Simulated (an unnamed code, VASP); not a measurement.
**CrTe2: VASP beside the unnamed code**

Wanted: the spread between two codes on one cell, functional and k mesh. The cell is taken from a series of runs on this material, whose earlier steps may have relaxed, scaled, displaced or heated it; both programs get it as it stands.

Main program and level: unnamed code; plane waves, with VASP 6.6.1 beside it; PBEsol.

## 1. Set-up

The cell holds 3 atoms: 1 Cr and 2 Te. Cell: a = 3.619 Å, b = 3.619 Å, c = 30.424 Å, α = 90.0°, β = 90.0°, γ = 120.0°. It derives from CrTe2. Vacuum lies along c.

## 2. The unnamed code: zone-centre phonons, PBEsol

The unnamed code runs on its PAW soft_1 files.

Second derivatives magnify differences that forces hide, and they need a tight electronic threshold.

input.yaml reads:

```yaml
crystal:
  lattice:
    - [3.6194690783, 0.0, 0.0]
    - [-1.8097345392, 3.13455217, 0.0]
    - [0.0, 0.0, 30.424]
  atoms:
    - { symbol: Cr, position: [0.0, 0.0, 0.328687878], spin: 2.81 }
    - { symbol: Te, position: [0.3333333333, 0.6666666667, 0.3828536621], spin: -0.13 }
    - { symbol: Te, position: [0.6666666667, 0.3333333333, 0.2745220939], spin: -0.13 }
  periodic: [true, true, false]
kpoints:
  mp_grid: { grid: [18, 18, 1] }
hamiltonian:
  xc: pbesol
  pseudopotentials: { kind: paw, paw: { folder: soft_1 }, xc_functional: pbe }
scf:
  occupations: { method: gaussian, width: 0.15 }
output:
  eigenvalues: true
  populations: true
magnetization:
  spin_polarized: true
phonons:
  method: dfpt
  qmesh: [2, 2, 1]
  temperatures: { t_max: 1000, t_step: 50 }
  qpath:
    path:
      - [0.0, 0.0, 0.0]
      - [0.5, 0.0, 0.0]
      - [0.33333333, 0.33333333, 0.0]
      - [0.0, 0.0, 0.0]
    npoints: 10
```

On the command line:

```console
> dft run input.yaml --threads 4 --pin off --max-ram 16384MiB --backend cpu --events-out ev --progress --plain --runs-dir out
```

Numbers of over 12 decimals in the logs are rounded to 6 here.

The log of the run:

```text
Warning: crystal.symmetry: narrowed to the stabiliser of the run's FFT grids — unitary ops 12 → 6. A phonons.method: dfpt run fills in the rows of the dynamical matrix that it does not solve by its symmetry operations, which is exact only for operations that map its FFT grids onto themselves: filled in by any other, the frequencies could depend on the order in which like atoms are typed, or, by more than the grids' own error, on where the crystal sits among the grids' points. Excluded: 6 operations. The run can therefore solve more perturbations, solve them on more k-points, or both, and cost more. [rest of the remark cut]
Engine: dft, aarch64-unknown-linux-gnu
Pseudopotentials: kind: paw
Pseudopotential: Cr, paw, valence charge 14, recommended cutoff 420 eV (normal), soft_1/Cr.paw
Pseudopotential: Te, paw, valence charge 16, recommended cutoff 420 eV (normal), soft_1/Te.paw
Functional definition: PBEsol
  exchange = pbesol_x
  correlation = pbesol_c
Crystal: 3 atoms, lattice volume = 345.173 Å³
Basis set: ecut = 420 eV, 6629 PW (Γ), exchange–correlation on 50×50×432 points (8 copies of the dense FFT grid, shifted against one another)
Bands: 30, of which v1, the nominal top of the filled ones, is band 23 counted from 1 (22 counted from 0)
Symmetry: 12 space group operations
Space group: P-3m1 (ITA 164), of the structure as read, at distance tolerance 7.0e-5 Å
Magnetic group: BNS 164.85 (UNI 1315), of the structure as read, at distance tolerance 7.0e-5 Å
k-points: 37 of 324
Non-local potential: Cr, projectors of the file, l = 0: 3, l = 1: 2, l = 2: 3, l = 3: 1
Non-local potential: Te, projectors of the file, l = 0: 2, l = 1: 2, l = 2: 2, l = 3: 1
PAW form: soft (Blöchl's): semilocal exchange-correlation on the pseudo side does not see the compensation charge
PAW frozen core: Cr, regenerated for the run's functional, and the local potential with it (the file was generated under x = pbe(κ = 0.804, μ = 0.219515), c = pbe(β = 0.066725))
PAW frozen core: Te, regenerated for the run's functional, and the local potential with it (the file was generated under x = pbe(κ = 0.804, μ = 0.219515), c = pbe(β = 0.066725))
PAW one-centre angular grid: Cr, 590 points (default); XC on 64 Gauss nodes
PAW one-centre angular grid: Te, 590 points (default); XC on 64 Gauss nodes
Initial density: superposition of atomic densities (neutral atoms: chi_scale 0, normalization atom)
Starting moments: Σ|m| = 3.07 μB on 3 of 3 sites
Initial wavefunctions: pseudopotential atomic-orbital guess
Functional: x = pbesol(κ = 0.804, μ = 0.123457), c = pbesol(β = 0.046)
SCF 1 converged in 10 iterations: F = -17152.645129 eV  dr2 = 7.48e-10
  greatest PAW one-centre occupation: 1.000 electrons in one spin orbital (limit 2), on the Cr atom at site 0 (counted from 0), in its partial waves of l = 0
a single point of the input's cell can leave the moments in the input for a lower state (scf.lower_state_search): this run first made a single point of its cell. This run's own SCFs start from the density of the state that the single point found, with the moments in the input. The single point stayed on the moments in the input.
k-points: 37 of 324 (irreducible under 6 space group operations, time reversal used)
Initial density: read from a saved state, or passed on in memory by an earlier SCF of this step, an earlier step, the calling program or the single point that the run made first
Stability of the state it starts from, as read at its close in the collinear treatment: not read negative (Ritz values of 1 − χ₀K, real part plus size of imaginary part, from 0.69 to 0.86, by its mixing steps under the symmetry group of the SCF that read it); its run was given moments
Starting moments: Σ|m| = 3.07 μB on 3 of 3 sites; this step starts from the density that it was given
iter 1 solved again at ethr=1.91e-6 eV; its pass at ethr=3.10e-3 eV (dr2=8.81e-4 eV) is discarded
SCF iter   1: F=—  HF=-17152.645069 eV  |F-HF|=—  |Δ(HF+E_count)|=         —  Δρ=1.28e-6 (↑1.16e-6 ↓1.28e-6)  dr2=2.28e-8  dr2_m=3.90e-10  M=2.384 μB ∫|m|=3.189 μB  β_m=0.65  ethr=1.91e-6  ⟨swp⟩=6.0  Hψ=24696  notcnv=0
eigensolver tolerance schedule: the retry pair's looser diagonalisation over-reported the residual by 38705.18 of it (diagonalisation noise at an unbounded share of the residual, at the tolerance the schedule requests for it); recorded, not acted on — ethr = c·dr2/N_el stays at c = 1.0e-1
preconditioner: auto → LDOS  [metal: Δε(μ)=0.011 eV  Ē_g=7.753 eV  σ=0.150 eV  W_gap=0.04  n_scr=14 (ndim 8)  ℏωp=8.5 eV  f_vac=0.755  D(μ)=1.90/eV (n_scr^D=8)]
spin=Collinear: LDOS preconditioning applied to the charge; magnetization (m = ρ↑ − ρ↓) channel mixes plain (no charge-response kernel on spin).
SCF iter   2: F=—  HF=-17152.645129 eV  |F-HF|=—  |Δ(HF+E_count)|=   5.99e-5  Δρ=1.38e-6 (↑1.38e-6 ↓1.32e-6)  dr2=3.34e-8  dr2_m=1.79e-10  M=2.384 μB ∫|m|=3.189 μB  β_m=0.30  ethr=4.95e-11  ⟨swp⟩=6.8  Hψ=8687  notcnv=0
SCF iter   3: F=—  HF=-17152.645129 eV  |F-HF|=—  |Δ(HF+E_count)|=   4.49e-9  Δρ=6.20e-7 (↑5.90e-7 ↓6.20e-7)  dr2=5.12e-9  dr2_m=5.05e-11  M=2.384 μB ∫|m|=3.189 μB  β_m=0.37  ethr=4.95e-11  ⟨swp⟩=3.1  Hψ=4064  notcnv=0
SCF iter   4: F=—  HF=-17152.645129 eV  |F-HF|=—  |Δ(HF+E_count)|=  7.93e-10  Δρ=3.31e-7 (↑2.64e-7 ↓3.31e-7)  dr2=9.87e-10  dr2_m=3.57e-11  M=2.384 μB ∫|m|=3.189 μB  β_m=0.68  ethr=1.11e-11  ⟨swp⟩=3.0  Hψ=4301  notcnv=0
SCF iter   5: F=—  HF=-17152.645129 eV  |F-HF|=—  |Δ(HF+E_count)|=  6.55e-11  Δρ=1.66e-7 (↑1.15e-7 ↓1.66e-7)  dr2=2.34e-10  dr2_m=9.44e-12  M=2.384 μB ∫|m|=3.189 μB  β_m=0.58  ethr=2.15e-12  ⟨swp⟩=2.9  Hψ=4052  notcnv=0
SCF iter   6: F=—  HF=-17152.645129 eV  |F-HF|=—  |Δ(HF+E_count)|=  9.46e-11  Δρ=8.96e-8 (↑6.28e-8 ↓8.96e-8)  dr2=6.35e-11  dr2_m=4.52e-12  M=2.384 μB ∫|m|=3.189 μB  β_m=0.60  ethr=1.00e-12  ⟨swp⟩=1.7  Hψ=2504  notcnv=0
SCF iter   7: F=—  HF=-17152.645129 eV  |F-HF|=—  |Δ(HF+E_count)|=  1.09e-11  Δρ=4.92e-8 (↑3.99e-8 ↓4.92e-8)  dr2=2.49e-11  dr2_m=8.65e-13  M=2.384 μB ∫|m|=3.189 μB  β_m=0.80  ethr=1.00e-12  ⟨swp⟩=1.9  Hψ=2810  notcnv=0
SCF iter   8: F=—  HF=-17152.645129 eV  |F-HF|=—  |Δ(HF+E_count)|=  9.82e-11  Δρ=2.23e-8 (↑2.03e-8 ↓2.23e-8)  dr2=6.34e-12  dr2_m=1.68e-13  M=2.384 μB ∫|m|=3.189 μB  β_m=0.85  ethr=1.00e-12  ⟨swp⟩=1.9  Hψ=2610  notcnv=0
SCF iter   9: F=-17152.645129 eV  HF=-17152.645129 eV  |F-HF|=1.82e-11  |Δ(HF+E_count)|=  1.46e-11  Δρ=2.09e-8 (↑1.84e-8 ↓2.09e-8)  dr2=5.31e-12  dr2_m=3.64e-14  M=2.384 μB ∫|m|=3.189 μB  ethr=1.00e-12  ⟨swp⟩=12.8  Hψ=14956  notcnv=0
SCF 2 converged in 9 iterations: F = -17152.645129 eV  dr2 = 5.31e-12
phonons: the bands overlap, so this run is a metal and interpolates without the dipole-dipole term. If the crystal is really an insulator or semiconductor, its LO-TO splitting is missing
NSCF: frozen V_eff on 37 k-points
NSCF: frozen V_eff on 91 k-points
DFPT response loops at q = (0, 0, 0) (fractional): preconditioner auto → none (partly filled bands, converged f_vac=0.755); β = 0.30; Broyden in place of MSR1
NSCF: frozen V_eff on 182 k-points
DFPT response loops at q = (0, -0.5, 0) (fractional): mixed as the last ones told, above
SCF converged after 9 iterations
Magnetization: 2.3838 μB (24.1919 up, 21.8081 down)
Absolute magnetization: 3.1932 μB (∫|ρ↑−ρ↓|, with the PAW one-centre terms)
Spin contamination: 0.2135 ħ² per cell (⟨S²⟩ above its minimum at these occupations)
Per-site moments (μB) at R_I (Å): [(2.550624, 1.097789), (-0.119247, 1.097789), (-0.119247, 1.097789)]
Free energy (F): -17152.645129 eV
Harris-Foulkes:  -17152.645129 eV  (|F-HF|=1.82e-11)
Internal energy: -17152.623763 eV  (E = F + TS)
E sigma→0 (E₀):  -17152.634446 eV
Entropy (-TS):   -0.021366 eV (-7.122 meV/atom)
Fermi energy:    -5.052635 eV
--- Per-component energies (eV) ---
  E_band       = -1429.962802
  E_kinetic    = 647.847391
  E_local      = -104527.093194  (includes V_loc(G=0)·N_el)
  E_nonlocal   = 185.684257
  E_hartree    = 51840.973197
  E_xc         = -357.036535
  E_vxc        = -349.381144  (∫ρ·V_xc dr)
  E_paw        = -10382.503482  (= ΣΔE_a)
  E_vpaw       = -1068.967384  (= ΣTr[D̂ρ^β])
  E_aug_tail   = 0.000983  (compensation charges beyond the density's cutoff)
  E_ewald      = 45438.593999
  E_core_change = 0.909622  (= ΣΔE_core)
  E_smearing   = -0.021366  (= −TS)
  E_closure    = -0.000000  (closes the sum)
  Σ components = -17152.645129   (vs F -17152.645129, Δ=0.00e0)
--- Band table (eV; the first three rows and the last of 74) ---
  k-point 0 ↑: bands = [... 19 lower, -6.3575, -6.1696, -6.1696, -5.9887, -3.3505, -3.3505, -1.7849 (-1.7848°), -1.7849 (-1.7848°), ... 3 higher]
  k-point 1 ↑: bands = [... 19 lower, -6.3375, -6.1958, -6.1251, -6.0051, -3.5892, -3.3946, -2.0889, -1.8495 (-1.8495°), ... 3 higher]
  k-point 2 ↑: bands = [... 19 lower, -6.4487, -6.2656, -6.0754, -5.9396, -4.1215, -3.5307, -2.7149, -2.0020, ... 3 higher]
  k-point 36 ↓: bands = [... 19 lower, -8.0071, -6.7469, -6.7469, -3.1961, -3.0470, -3.0470, -2.3875, -2.3875, ... 3 higher]
  ° read free of the cell's end (the report's vacuum.weakly_bound_levels)
--- Phonons (Γ-DFPT): 6 representative perturbations + reference (Σ response iterations 29) ---
  ASR residual: 1.113e-4 → 0.000e0 eV/Å²; symmetrization residual: 2.303e-5 eV/Å²
  The last average, over the group as it would stand without the narrowing to the FFT grids, took up to 4.167e-6 eV/Å² of the zone centre's force constants
  ASR residual per site (eV/Å²): 1.11e-4 7.99e-6 1.38e-5
  Γ frequencies (cm⁻¹): 0.00 0.00 0.00 99.62 99.62 127.58 192.71 192.71 230.10
--- Phonons (arbitrary-q DFPT): 2 irreducible q on the 2×2×1 mesh ---
  q = [0.0000, 0.0000, 0.0000] (star 1, of the zone-centre solve; hermiticity 5.48e-6, symmetrization 1.43e-10, taken by the last average 4.95e-7): -0.00 -0.00 -0.00 99.62 99.62 127.58 192.71 192.71 230.10
  q = [0.0000, -0.5000, 0.0000] (star 3, 9 solved perturbations on 91 of 324 k-point pairs; hermiticity 5.24e-6, symmetrization 3.01e-10, taken by the last average 7.35e-7): -93.39 58.93 75.76 105.72 120.84 128.29 194.21 202.48 222.17
  sum rule: each row above includes the acoustic sum rule's correction from the zone centre's row sums; it moved no ω² by more than (0.76 cm⁻¹)²
  mesh force constants: q→R imaginary residual 3.26e-17; ASR residual 1.113e-4 → 0.000e0 eV/Å²; symmetrization residual 2.665e-15 eV/Å²
  interpolated dispersion: 31 rows × 9 modes
  density of states and harmonic sums: on the 20×20×1 q-mesh, interpolated from the force constants of a 2×2×1 supercell (no non-analytic term)
  largest difference from the sums on the solved wave vectors: F 2.02e-1 eV, S 2.58e-4 and C_V 6.18e-5 eV/K
  zero-point energy: 0.066182 eV/cell   skipped modes (ω ≤ 0): 39, of them read as no rigid motion or as one in doubt: 36 (8.475e-1 modes/cell left out, lowest -93.39 cm⁻¹)   left out of the sums: 9.50e-2 of the cell's modes: C_V's classical limit lies that fraction below 3 k_B per atom; for a crystal, a wire or a layer, F and S can be off by more, and a phonons.interpolated_qmesh denser along its periods is the remedy for the sampling
--- Löwdin populations: 3 sites ---
  site symbol       q [e]    m [muB]
     0     Cr     13.7213     2.8193
     1     Te     16.0394    -0.2255
     2     Te     16.0394    -0.2255
  spilling = 0.004346 (of n_electrons = 46.000000)
```

The job ended after 15 min (4 threads of Arm Neoverse V1, shared host; peak memory 4.5 GiB).

The column dr2 measures how far the density is from self-consistency, as an energy; F and HF (Harris–Foulkes) agree once it is small.

(Continued in part 2 of 2.)

[Lines on the potential files, build, host, timing and source positions are cut from VASP's logs without a mark.]

[Logs are printed without paths, hosts, clocks, repeated set-up lines and the standing remarks that a program may print on its own settings, such as how far it seeks lower states.]

[Hosts, paths, dates, database ids (printed as entryN), source tags and the programs' standing remarks are cut or masked in the printed files.]

[VASP runs that did not converge can be left out without a line of their own.]
